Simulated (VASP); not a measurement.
OSZICAR of a VASP run on ZrS2 (1T layered):

**OSZICAR**
```
       N       E                     dE             d eps       ncg     rms          rms(c)
DAV:   1     0.178040612136E+03    0.17804E+03   -0.12276E+04  1280   0.139E+03
DAV:   2    -0.132966577643E+02   -0.19134E+03   -0.18968E+03  1656   0.318E+02
DAV:   3    -0.231611175581E+02   -0.98645E+01   -0.98508E+01  2320   0.684E+01
DAV:   4    -0.234014443439E+02   -0.24033E+00   -0.24028E+00  1824   0.905E+00
DAV:   5    -0.234052502531E+02   -0.38059E-02   -0.38058E-02  2080   0.105E+00    0.171E+01
DAV:   6    -0.214163283739E+02    0.19889E+01   -0.85463E+00  1496   0.164E+01    0.860E+00
DAV:   7    -0.213584451883E+02    0.57883E-01   -0.65533E-01  1960   0.490E+00    0.385E+00
DAV:   8    -0.213639282595E+02   -0.54831E-02   -0.80424E-02  1824   0.196E+00    0.819E-01
DAV:   9    -0.213646393170E+02   -0.71106E-03   -0.10137E-02  1704   0.736E-01    0.439E-01
DAV:  10    -0.213649317820E+02   -0.29246E-03   -0.17403E-03  1952   0.321E-01    0.184E-01
DAV:  11    -0.213648873372E+02    0.44445E-04   -0.17207E-04  1736   0.927E-02    0.503E-02
DAV:  12    -0.213649152459E+02   -0.27909E-04   -0.65570E-05  1600   0.570E-02    0.268E-02
DAV:  13    -0.213649140583E+02    0.11876E-05   -0.32329E-06  1864   0.103E-02    0.140E-02
DAV:  14    -0.213649142762E+02   -0.21792E-06   -0.14597E-06  1744   0.732E-03    0.166E-03
DAV:  15    -0.213649143442E+02   -0.68025E-07   -0.12059E-07  1344   0.222E-03
   1 F= -.22455635E+02 E0= -.22455635E+02  d E =0.000000E+00
```

### Question
Which electronic solver shows in the log?

### Answer
It is blocked Davidson (ALGO = Normal, or the opening steps of other solvers). The INCAR had ALGO = Normal.

### Question
Can the final energy be trusted as converged?

### Answer
The run converged. It stopped with EDIFF = 1E-7, NELM = 100 (PBE GGA with D3 dispersion (Becke-Johnson damping), plane waves, VASP's PBE PAW potentials (set 64)).

The compound is ZrS2 in the 1T layered structure. It was relaxed first.
